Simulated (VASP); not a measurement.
OSZICAR of a VASP run on EuS (rock salt):

OSZICAR:
```
       N       E                     dE             d eps       ncg     rms          rms(c)
DAV:   1     0.676930632182E+02    0.67693E+02   -0.56421E+03  1322   0.106E+03
DAV:   2    -0.487081611669E+01   -0.72564E+02   -0.69143E+02  1973   0.280E+02
DAV:   3    -0.107715658846E+02   -0.59007E+01   -0.58226E+01  2154   0.636E+01
DAV:   4    -0.108667046771E+02   -0.95139E-01   -0.94952E-01  2116   0.703E+00
DAV:   5    -0.108680301007E+02   -0.13254E-02   -0.13248E-02  2113   0.754E-01    0.142E+01
DAV:   6    -0.105561743588E+02    0.31186E+00   -0.92739E-01  2108   0.601E+00    0.981E+00
DAV:   7    -0.105706627826E+02   -0.14488E-01   -0.18802E-01  2177   0.295E+00    0.313E+00
DAV:   8    -0.105731622904E+02   -0.24995E-02   -0.25802E-02  2076   0.116E+00    0.131E-01
DAV:   9    -0.105735352304E+02   -0.37294E-03   -0.83712E-04  1674   0.250E-01    0.124E-01
DAV:  10    -0.105738700308E+02   -0.33480E-03   -0.46967E-04  1748   0.166E-01    0.591E-02
DAV:  11    -0.105738752731E+02   -0.52423E-05   -0.91411E-05  2076   0.678E-02    0.340E-02
DAV:  12    -0.105738756106E+02   -0.33751E-06   -0.66467E-06  1996   0.199E-02    0.144E-02
DAV:  13    -0.105738760996E+02   -0.48891E-06   -0.98295E-07  1675   0.747E-03    0.454E-03
DAV:  14    -0.105738761504E+02   -0.50799E-07   -0.73235E-08  2011   0.272E-03
   1 F= -.10573876E+02 E0= -.10573876E+02  d E =-.175527E-13
```

**Question.** Which electronic solver shows in the log?

**Answer.** It is blocked Davidson (ALGO = Normal, or the opening steps of other solvers). The INCAR had ALGO = Normal.

**Question.** Can the final energy be trusted as converged?

**Answer.** The run converged. It stopped with EDIFF = 1E-7, NELM = 100 (PBE GGA, plane waves, VASP's PBE PAW potentials (set 64)). The 4f electrons are frozen in the core of the lanthanide potential, so 4f levels, which can set the real gap, and their magnetism are missing.

The compound is EuS in the rock salt structure. This cell was strained or had an atom moved on purpose.
